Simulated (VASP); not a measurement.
Be3ZnSe4:

```
Be Zn Se
1.0
     3.95571    0.00000    0.00000
     0.00000    3.95512    5.58501
     0.00000   -3.95512    5.58501
Be Zn Se
3 1 4
Direct
  0.00000 0.37482 0.87513
  0.00000 0.87513 0.37482
  0.50000 0.87504 0.87504
  0.50000 0.37481 0.37481
  0.00000 0.99989 0.99989
  0.50000 0.99323 0.50244
  0.50000 0.50244 0.99323
  0.00000 0.50463 0.50463
```

The cell was built by a generator and needn't be a form met in nature.

```yaml
Program: VASP 6.6.1
Task: relaxation of cell and atoms
Functional: PBE
Potentials_or_basis: VASP PAW PBE potentials, release 64 (Be, Zn, Se)
Cutoff: 520 eV
k_mesh: 4 × 2 × 2
Occupations: gaussian, width 0.15 eV
Spin: no spin polarisation
```

At the start: pressure -7.3 GPa; volume 21.84 Å³/atom.

Q: Where does the relaxation end?

A: Over 5 steps the energy falls by 89.0 meV/atom and the volume is 18.90 Å³/atom (-13.5 %); space group Amm2 (No. 38, to 0.05 Å).

Step by step:
```csv
step,energy change (eV),largest force (eV/Å),pressure (GPa),volume (Å³)
1,0.0000,0.9715,-7.26,174.76
2,-0.6588,0.8433,0.62,150.91
3,-0.6588,0.8438,0.63,150.89
4,-0.7083,0.2240,0.11,151.12
5,-0.7117,0.0551,-0.02,151.20
```

Final structure:
```yaml
crystal:
  lattice:
    - [3.77520, 0.00000, 0.00000]
    - [0.00000, 3.76934, 5.31279]
    - [0.00000, -3.76934, 5.31279]
  atoms:
    - { symbol: Be, position: [0.00000, 0.37592, 0.87411] }
    - { symbol: Be, position: [0.00000, 0.87411, 0.37592] }
    - { symbol: Be, position: [0.50000, 0.87442, 0.87442] }
    - { symbol: Zn, position: [0.50000, 0.37418, 0.37418] }
    - { symbol: Se, position: [0.00000, 0.00006, 0.00006] }
    - { symbol: Se, position: [0.50000, 0.98053, 0.50644] }
    - { symbol: Se, position: [0.50000, 0.50644, 0.98053] }
    - { symbol: Se, position: [0.00000, 0.51433, 0.51433] }
```

Caveat: the k mesh is coarse (spacing up to 0.49 Å⁻¹), so the values aren't converged; the relaxation stopped at a loose force limit of 0.08 eV/Å, so its end isn't a converged minimum.

The PBE cell relaxation behind this (8 atoms in its input) needed 52 s of wall time on one MPI rank of Intel Xeon Platinum 8488C (Sapphire Rapids). Command: `mpirun -np 1 vasp_std > vasp.out`. The host was shared, so the time is rough.
